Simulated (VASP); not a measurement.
Data:

```xyz
2
Lattice="0.0000 2.4900 2.4900 2.4900 0.0000 2.4900 2.4900 2.4900 0.0000" Properties=species:S:1:pos:R:3 pbc="T T T"
Gd     0.0000     0.0000     0.0000
N      2.4900     2.4900     2.4900
```

These are PBE GGA, VASP's PBE PAW potentials (set 64) (plane waves; VASP) values and carry that method's errors. Settings: 600 eV cut-off, 12×12×12 Γ-centred mesh, first-order Methfessel-Paxton smearing of 0.10 eV, potentials Gd_3 N.

The 4f electrons are frozen in the core of the lanthanide potential, so 4f levels, which can set the real gap, and their magnetism are missing.

Stress in GPa, positive for a compressed cell; the cube axes lie along x, y and z, and the ions stay on their sites.

```tsv
strain	σxx	σyy	σzz
none	0.04	0.04	0.04
εxx = -0.5 %, εzz = -0.5 %	1.99	0.77	1.99
εxx = +1.0 %, εzz = +1.0 %	-3.68	-1.51	-3.68
```

**Question.** Fit C11 and C12 to these rows, and predict the stress for εyy = +4.0 %.

**Answer.** Least squares on Δσ_i = −C11 ε_i − C12 (ε_j + ε_k) over all components shown gives C11 = 299 GPa and C12 = 77 GPa, and so σxx, σyy, σzz = -3.02, -11.92, -3.02 GPa. The run gave -2.81, -9.87, -2.81 GPa; the difference holds the non-linear terms and numerical noise.

Left out are shears, moved atoms, failed runs and, from the fit, strains over 2.5 %.

The compound is GdN in the rock salt structure. The cell was not relaxed at this level.
